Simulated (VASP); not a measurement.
Level of theory: PBEsol GGA, VASP's PBE PAW potentials (set 64) (plane waves; VASP 6.6.1).

Input for VASP

### KPOINTS
```
Automatic mesh
0
gamma
 19 19 19
```

**INCAR**
```
SYSTEM = Ni
PREC = Accurate
ENCUT = 500
EDIFF = 1E-6
NELM = 100
ALGO = Normal
LREAL = .FALSE.
LASPH = .TRUE.
ISMEAR = 1
SIGMA = 0.1
GGA = PS
LMAXMIX = 4
ISPIN = 2
MAGMOM = 0.6
LORBIT = 10
LWAVE = .FALSE.
LCHARG = .FALSE.
IBRION = 2
ISIF = 3
NSW = 40
EDIFFG = -0.02
PSTRESS = 300
```

POSCAR:
```
Ni
1
    0.0000000000     1.6732096930     1.6732096930
    1.6732096930    -0.0000000000     1.6732096930
    1.6732096930     1.6732096930     0.0000000000
Ni
1
Direct
  0.0000000000   0.0000000000   0.0000000000
```

POTCAR, in this order: Ni (PBE.64 set). Program: vasp_std.

### Question
Estimate the energy per atom (σ→0), cell moment, volume per atom, band gap (on the k-mesh).

### Answer

```json
{
 "energy per atom (σ→0)": "-6.048 eV/atom",
 "cell_moment": "0.55 μB",
 "band gap (on the k-mesh)": "none (metal, semimetal or under 0.01 eV)",
 "volume_per_atom": "9.35 Å³/atom"
}
```

File OSZICAR:
```
...
       N       E                     dE             d eps       ncg     rms          rms(c)
DAV:   1    -0.604945171157E+01   -0.75089E-02   -0.28774E-02  8237   0.302E+00    0.351E-01
DAV:   2    -0.604813088851E+01    0.13208E-02   -0.21682E-02  8299   0.234E+00    0.145E-01
DAV:   3    -0.604777500927E+01    0.35588E-03   -0.25344E-03  8276   0.852E-01    0.561E-02
DAV:   4    -0.604773768074E+01    0.37329E-04   -0.26228E-05  9043   0.476E-02    0.320E-02
DAV:   5    -0.604773373054E+01    0.39502E-05   -0.79260E-06  9634   0.237E-02    0.558E-03
DAV:   6    -0.604773424790E+01   -0.51736E-06   -0.20048E-07  4005   0.484E-03
   3 F= -.42960915E+01 E0= -.42961659E+01  d E =-.238476E-04  mag=     0.5466
```

The compound is Ni in the fcc structure. This run relaxes it under an external pressure of 30 GPa. F and E0 in the last line of OSZICAR therefore include the pV term, which the energy per atom in the answer leaves out. Symmetry was kept, so distortions that lower it aren't found.
